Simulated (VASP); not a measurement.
# NiTeS in VASP: notebook

The runs below take NiTeS through single point, with PBE+D3(BJ).

Program: VASP 6.6.1. These are calculated values, not measurements. Logs are shortened: lines on timing, memory, paths and dates and some standing lists are left out, and cuts for length are marked.

### Step 1. The slab as given

The cell holds a slab with vacuum, 3 atoms: a = 3.447 Å, b = 3.447 Å, c = 32.000 Å, α = 90.00°, β = 90.00°, γ = 120.00°.

The cell was built by a generator and needn't be a form met in nature.

### Step 2. Single point, PBE+D3(BJ) (the clean substrate in the cell of the map)

Input file INCAR:

```
  PREC = Accurate
  ENCUT = 520
  EDIFF = 1E-6
  ISMEAR = 0
  SIGMA = 0.1
  LREAL = False
  LASPH = True
  NELM = 100
  ALGO = Fast
  ISIF = 2
  LWAVE = False
  LCHARG = False
  LDIPOL = True
  IDIPOL = 3
  DIPOL = 0.5 0.5 0.300
  GGA = PE
  IVDW = 12
  NBANDS = 18
```

Input file KPOINTS:

```
regular mesh
0
Gamma
  9 9 1
```

Input file POSCAR:

```
NiTeS
1.0
    3.4471020692      0.0000000000      0.0000000000
   -1.7235510346      2.9852779614      0.0000000000
    0.0000000000      0.0000000000     18.2484310832
Ni S Te
1 1 1
Direct
    0.0000000000      0.0000000000      0.3119721037
    0.3333333333      0.6666666667      0.3698088374
    0.3333333333      0.6666666667      0.2191969261
```

Potentials or basis: VASP PAW PBE potentials, release 64 (Ni, S, Te).

Run with:

```bash
$ cat potpaw_PBE.64/Ni/POTCAR potpaw_PBE.64/S/POTCAR potpaw_PBE.64/Te/POTCAR > POTCAR
$ mpirun -np 1 vasp_std > vasp.out
```

OUTCAR:

```text
PREC = Accurate
   ENCUT = 520
   EDIFF = 1E-6
   ISMEAR = 0
   LREAL = False
   LASPH = True
   NELM = 100
   ISIF = 2
   GGA = PE
   IVDW = 12
 IVDW          = 12

 ion  position               nearest neighbor table
   1  0.000  0.000  0.312-   2 2.25   2 2.25   2 2.25   3 2.61   3 2.61   3 2.61
   2  0.333  0.667  0.370-   1 2.25   1 2.25   1 2.25   3 2.75
   3  0.333  0.667  0.219-   1 2.61   1 2.61   1 2.61   2 2.75

  LATTYP: Found a hexagonal cell.
 ALAT       =     3.4471020692
 C/A-ratio  =     5.2938470393

  Lattice vectors:

 A1 = (   3.4471020692,   0.0000000000,   0.0000000000)
 A2 = (  -1.7235510346,   2.9852779614,   0.0000000000)
 A3 = (   0.0000000000,   0.0000000000,  18.2484310832)

Analysis of symmetry for initial positions (statically):
=====================================================================
 Subroutine PRICEL returns:
 Original cell was already a primitive cell.

 Routine SETGRP: Setting up the symmetry group for a
 hexagonal supercell.

 Subroutine GETGRP returns: Found  6 space group operations
 (whereof  6 operations were pure point group operations)
 out of a pool of 24 trial point group operations.

The static configuration has the point symmetry C_3v.

Analysis of symmetry for dynamics (positions and initial velocities):
=====================================================================
 Subroutine PRICEL returns:
 Original cell was already a primitive cell.

 Routine SETGRP: Setting up the symmetry group for a
 hexagonal supercell.

 Subroutine GETGRP returns: Found  6 space group operations
 (whereof  6 operations were pure point group operations)
 out of a pool of 24 trial point group operations.

The dynamic configuration has the point symmetry C_3v.

 Subroutine INISYM returns: Found  6 space group operations
 (whereof  6 operations are pure point group operations),
 and found     1 'primitive' translations

----------------------------------------------------------------------------------------

                                     Primitive cell

  volume of cell :     187.7865

  direct lattice vectors                    reciprocal lattice vectors
     3.447102069  0.000000000  0.000000000     0.290098750  0.167488591  0.000000000
    -1.723551035  2.985277961  0.000000000     0.000000000  0.334977182  0.000000000
     0.000000000  0.000000000 18.248431083     0.000000000  0.000000000  0.054799232

  length of vectors
     3.447102069  3.447102069 18.248431083     0.334977182  0.334977182  0.054799232

  position of ions in fractional coordinates (direct lattice)
     0.000000000  0.000000000  0.311972104
     0.333333333  0.666666667  0.369808837
     0.333333333  0.666666667  0.219196926

  ion indices of the primitive-cell ions
   primitive index   ion index
                 1           1
                 2           2
                 3           3

----------------------------------------------------------------------------------------

 KPOINTS: regular mesh

Automatic generation of k-mesh.
 Grid dimensions read from file:
 generate k-points for:    9    9    1

 Generating k-lattice:

  Cartesian coordinates                     Fractional coordinates (reciprocal lattice)
     0.032233194  0.018609843  0.000000000     0.111111111  0.000000000  0.000000000
     0.000000000  0.037219687  0.000000000     0.000000000  0.111111111  0.000000000
     0.000000000  0.000000000  0.054799232     0.000000000  0.000000000  1.000000000

  Length of vectors
     0.037219687  0.037219687  0.054799232

  Shift w.r.t. Gamma in fractional coordinates (k-lattice)
     0.000000000  0.000000000  0.000000000

 Subroutine IBZKPT returns following result:
 ===========================================

 Found     12 irreducible k-points:

 Following reciprocal coordinates:
            Coordinates               Weight
  0.000000  0.000000  0.000000      1.000000
  0.111111 -0.000000  0.000000      6.000000
  0.222222 -0.000000  0.000000      6.000000
  0.333333 -0.000000  0.000000      6.000000
  0.444444 -0.000000  0.000000      6.000000
  0.111111  0.111111  0.000000      6.000000
  0.222222  0.111111  0.000000     12.000000
  0.333333  0.111111  0.000000     12.000000
  0.444444  0.111111  0.000000      6.000000
  0.222222  0.222222  0.000000      6.000000
  0.333333  0.222222  0.000000     12.000000
  0.333333  0.333333  0.000000      2.000000
   k-points           NKPTS =     12   k-points in BZ     NKDIM =     12   number of bands    NBANDS=     18
   number of dos      NEDOS =    301   number of ions     NIONS =      3
   total plane-waves  NPLWV = 109760
   dimension x,y,z NGX =    28 NGY =   28 NGZ =  140
   dimension x,y,z NGXF=    56 NGYF=   56 NGZF=  280
   ions per type =               1   1   1
   NGX,Y,Z   is equivalent  to a cutoff of  13.50, 13.50, 12.75 a.u.
   NGXF,Y,Z  is equivalent  to a cutoff of  27.01, 27.01, 25.51 a.u.
 SYSTEM =  unknown system
   PREC   = accura    normal or accurate (medium, high low for compatibility)
   ISTART =      0    job   : 0-new  1-cont  2-samecut
   ICHARG =      2    charge: 1-file 2-atom 10-const
   ISPIN  =      1    spin polarized calculation?
   LNONCOLLINEAR =      F non collinear calculations
   LSORBIT =      F    spin-orbit coupling
   LASPH  =      T    aspherical Exc in radial PAW
   ENCUT  =  520.0 eV  38.22 Ry    6.18 a.u.   6.41  6.41 33.93*2*pi/ulx,y,z
   NELM   =    100;   NELMIN=  2; NELMDL= -5     # of ELM steps
   EDIFF  = 0.1E-05   stopping-criterion for ELM
   LREAL  =      F    real-space projection
   EDIFFG = 0.1E-04   stopping-criterion for IOM
   NSW    =      0    number of steps for IOM
   IBRION =     -1    ionic relax: 0-MD 1-quasi-New 2-CG
   NFREE  =      0    steps in history (QN), initial steepest desc. (CG)
   ISIF   =      2    stress and relaxation
   ISYM   =      2    0-nonsym 1-usesym 2-fastsym
   POTIM  = 0.5000    time-step for ionic-motion
   TEBEG  =    0.0;   TEEND  =   0.0 temperature during run
   PSTRESS=    0.0 pullay stress
   NELECT =      22.0000    total number of electrons
   NUPDOWN=      -1.0000    fix difference up-down
   EMIN   =  10.00;   EMAX   =-10.00  energy-range for DOS
   EFERMI =   0.00;   METHOD = LEGACY
   ISMEAR =     0;   SIGMA  =   0.10  broadening in eV -4-tet -1-fermi 0-gaus
   EFERMI_NEDOS =   21; number of points for ismear=-14 and -15
   IALGO  =     68    algorithm
   IMIX   =      4    mixing-type and parameters
     AMIX     =   0.40;   BMIX     =  1.00
     AMIX_MAG =   1.60;   BMIX_MAG =  1.00
  volume/ion in A,a.u.               =      62.60       422.42
  Fermi-wavevector in a.u.,A,eV,Ry     =   0.801052  1.513769  8.730653  0.641685
  Thomas-Fermi vector in A             =   1.908466
   LORBIT       =      0    0 simple, 1 ext, 2 COOP (PROOUT), +10 PAW based schemes
   GGA     = PE    functional components
   LHFCALC =     F    Hartree Fock is set to
   AEXX    =    0.0000 exact exchange contribution
   IVDW    =    12    specifies the selected vdW correction
   LEPSILON=     F    determine dielectric tensor
   LRPA    =     F    only Hartree local field effects (RPA)
 non-spin polarized calculation
 RMM-DIIS sequential band-by-band and
 Gauss-broadening in eV      SIGMA  =   0.10
  energy-cutoff  :      520.00
  volume of cell :      187.79
 maximum number of plane-waves:      5103
 NGX is ok and might be reduce to    28
   NGX = 13   NGY = 13   NGZ = 67

 dipolmoment           0.000000      0.000000     -0.000008 electrons x Angstroem

 number of electron      22.0000007 magnetization

 dipolmoment           0.000000      0.000000      0.067165 electrons x Angstroem

 Free energy of the ion-electron system (eV)
  ---------------------------------------------------
  ext. energy  EPLUGINS =         0.00000000
  ---------------------------------------------------
  free energy    TOTEN  =       -12.83072708 eV

  energy without entropy =      -12.81926988  energy(sigma->0) =      -12.82499848

 E-fermi :  -0.6576     XC(G=0):  -3.9299

 val. band max:       -0.7056448225   @ k =   0.1111   0.1111   0.0000
 cond. band min:      -0.6290863033   @ k =   0.2222   0.2222   0.0000
 fundamental gap:      0.0765585192
 Fermi energy:        -0.6576113140

 k-point     1 :       0.0000    0.0000    0.0000
  band No.  band energies     occupation
      1     -15.5641      2.00000
      2     -13.3990      2.00000
      3      -6.5853      2.00000
      4      -4.6428      2.00000
      5      -4.6428      2.00000
      6      -3.3029      2.00000
[... 10 lines left out ...]
     17       4.2667      0.00000
     18       5.8490      0.00000

 k-point     2 :       0.1111   -0.0000    0.0000
  band No.  band energies     occupation
      1     -15.4328      2.00000
      2     -13.2651      2.00000
      3      -6.4612      2.00000
      4      -4.8721      2.00000
      5      -4.6101      2.00000
      6      -3.4424      2.00000
[... 10 lines left out ...]
     17       4.7052      0.00000
     18       6.0693      0.00000

 k-point     3 :       0.2222   -0.0000    0.0000
  band No.  band energies     occupation
      1     -15.0742      2.00000
      2     -12.8795      2.00000
      3      -6.1422      2.00000
      4      -5.4819      2.00000
      5      -4.5392      2.00000
      6      -3.8547      2.00000
[... 10 lines left out ...]
     17       4.9411      0.00000
     18       5.6820      0.00000

 k-point     4 :       0.3333   -0.0000    0.0000
  band No.  band energies     occupation
      1     -14.6098      2.00000
      2     -12.3112      2.00000
      3      -6.4855      2.00000
      4      -5.6706      2.00000
      5      -4.7832      2.00000
      6      -4.4971      2.00000
[... 123 lines left out ...]
      4      -5.4575      2.00000
      5      -5.1176      2.00000
      6      -4.4993      2.00000
[... 10 lines left out ...]
     17       6.1959      0.00000
     18       6.5725      0.00000

 k-point    11 :       0.3333    0.2222    0.0000
  band No.  band energies     occupation
      1     -14.1280      2.00000
      2     -11.5632      2.00000
      3      -6.8618      2.00000
      4      -5.5423      2.00000
      5      -5.2048      2.00000
      6      -4.9699      2.00000
[... 10 lines left out ...]
     17       6.9388      0.00000
     18       7.2883      0.00000

 k-point    12 :       0.3333    0.3333    0.0000
  band No.  band energies     occupation
      1     -14.0373      2.00000
      2     -11.3946      2.00000
      3      -6.4773      2.00000
      4      -5.9257      2.00000
      5      -5.5086      2.00000
      6      -5.0224      2.00000
[... 10 lines left out ...]
     17       7.4070      0.00000
     18       7.7060      0.00000

------------------------ aborting loop because EDIFF is reached ----------------------------------------

 vacuum level on the upper side and lower side of the slab       (xc-potential included)         0.471        -0.670

 Edisp (eV)   -0.86554

 E8    (eV) :    -0.3886

  FORCE on cell =-STRESS in cart. coord.  units (eV):
  Direction    XX          YY          ZZ          XY          YZ          ZX
  --------------------------------------------------------------------------------------
  -------------------------------------------------------------------------------------
  Total       0.06206     0.06206    -0.20291     0.00000     0.00000     0.00000
  in kB       0.52946     0.52946    -1.73124     0.00000     0.00000     0.00000
  external pressure =       -0.22 kB  Pullay stress =        0.00 kB

 VOLUME and BASIS-vectors are now :
 -----------------------------------------------------------------------------
  energy-cutoff  :      520.00
  volume of cell :      187.79
      direct lattice vectors                 reciprocal lattice vectors
     3.447102069  0.000000000  0.000000000     0.290098750  0.167488591  0.000000000
    -1.723551035  2.985277961  0.000000000     0.000000000  0.334977182  0.000000000
     0.000000000  0.000000000 18.248431083     0.000000000  0.000000000  0.054799232

 POSITION                                       TOTAL-FORCE (eV/Angst)
 -----------------------------------------------------------------------------------
      0.00000      0.00000      5.69300         0.000000      0.000000      0.011212
     -0.00000      1.99019      6.74843        -0.000000      0.000000     -0.075104
     -0.00000      1.99019      4.00000         0.000000     -0.000000      0.063891
 -----------------------------------------------------------------------------------
    total drift:                                0.000001     -0.000000      0.000589

  FREE ENERGIE OF THE ION-ELECTRON SYSTEM (eV)
  ---------------------------------------------------
  free  energy   TOTEN  =       -13.6962672052 eV

  energy  without entropy=      -13.6848100103  energy(sigma->0) =      -13.69053861

 vacuum level on the upper side and lower side of the slab         4.312         3.104
```

Run time: 1.7 min. Hardware: 1 thread of AMD EPYC 7R43 (Zen 3), shared host; peak memory 0.32 GiB.

What came out:

```
Free energy                : -13.6963 eV
Largest force              : 0.075 eV/Å
Band gap on the k mesh     : none (metal or under the smearing width)
Dispersion energy per atom : -0.289 eV
```

Forces on the atoms (eV/Å):
```
Ni   0.000  0.000  0.011
S    0.000  0.000 -0.075
Te   0.000  0.000  0.064
```

Caveat: the run has no spin polarisation. Spin polarisation is off, so any magnetic state and its effect on volume and gap are missing.

### Step 3. Single point, PBE+D3(BJ)

Input file INCAR:

```
SYSTEM = NiTeS
PREC = Accurate
ENCUT = 520
EDIFF = 1E-6
ISMEAR = 0
SIGMA = 0.1
LREAL = .FALSE.
LASPH = .TRUE.
NELM = 60
ALGO = Fast
ISIF = 2
LWAVE = .FALSE.
LCHARG = .FALSE.
LDIPOL = .TRUE.
IDIPOL = 3
DIPOL = 0.5 0.5 0.500
GGA = PE
IVDW = 12
NBANDS = 18
```

Input file KPOINTS:

```
regular mesh
0
G
  15 15 1
  0 0 0
```

Input file POSCAR:

```
NiTeS
1.0
    3.4471020692      0.0000000000      0.0000000000
   -1.7235510346      2.9852779614      0.0000000000
    0.0000000000      0.0000000000     32.0000000000
Ni S Te
1 1 1
Direct
    0.0000000000      0.0000000000      0.5066413728
    0.3333333333      0.6666666667      0.5396235493
    0.3333333333      0.6666666667      0.4537350780
```

Potentials or basis: VASP PAW PBE potentials, release 64 (Ni, S, Te).

Run with:

```bash
$ cat potpaw_PBE.64/Ni/POTCAR potpaw_PBE.64/S/POTCAR potpaw_PBE.64/Te/POTCAR > POTCAR
$ mpirun -np 1 vasp_std > vasp.out
```

Wall time 6.3 min (1 thread of AMD EPYC 7R43 (Zen 3), shared host); peak memory 0.55 GiB.

It converged, with:

- Free energy: -13.6931 eV
- Largest force: 0.034 eV/Å
- Band gap on the k mesh: none (metal or under the smearing width)
- Dispersion energy per atom: -0.288 eV

Forces in eV/Å, atoms in the order of the input:
```
Ni   0.000  0.000  0.011
S    0.000  0.000 -0.034
Te   0.000  0.000  0.023
```

Levels at points of the mesh, in eV from the Fermi level:
```tsv
k point	band 8	band 9	band 10	band 11	band 12	band 13	band 14	band 15
(0.00, 0.00, 0.00)	-2.64	-0.60	0.71	0.71	1.94	1.94	3.21	3.97
```

Caveat: the run has no spin polarisation. The run has no spin-orbit coupling, so splittings on Te are missing.

(Part 1 of 2 ends here.)
